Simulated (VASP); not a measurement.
A cell of Ho (hcp) near equilibrium:

```xyz
2
Lattice="1.8039 -3.1245 0.0000 1.8039 3.1245 0.0000 0.0000 0.0000 5.5563" Properties=species:S:1:pos:R:3 pbc="T T T"
Ho     1.8039     1.0415     1.3891
Ho     1.8039    -1.0415     4.1672
```

Level of theory: PBE GGA, VASP's PBE PAW potentials (set 64) (plane waves; VASP 6.6.1).

The 4f electrons are frozen in the core of the lanthanide potential, so the 4f levels and their magnetism are missing.

```tsv
run	ΔE (meV/atom)	σxx	σyy	σzz	largest shear component, with its sign (GPa)	largest force (eV/Å)
as it is	0.0	0.07	0.07	0.24	0.00	0.000
after one change	0.9	-0.12	0.22	0.28	0.00	0.073
```
Stress is in GPa, positive when the cell is compressed.

Question: What was changed between the two runs?
(A) biaxial strain of -2.0 % in the xz plane
(B) atom 1 (Ho) moved by 0.200 Å along z
(C) atom 1 (Ho) moved by -0.050 Å along y
(D) isotropic strain of +0.5 %

Answer: C, atom 1 (Ho) moved by -0.050 Å along y

The crystal is elemental Ho, a metal, in the hcp structure.
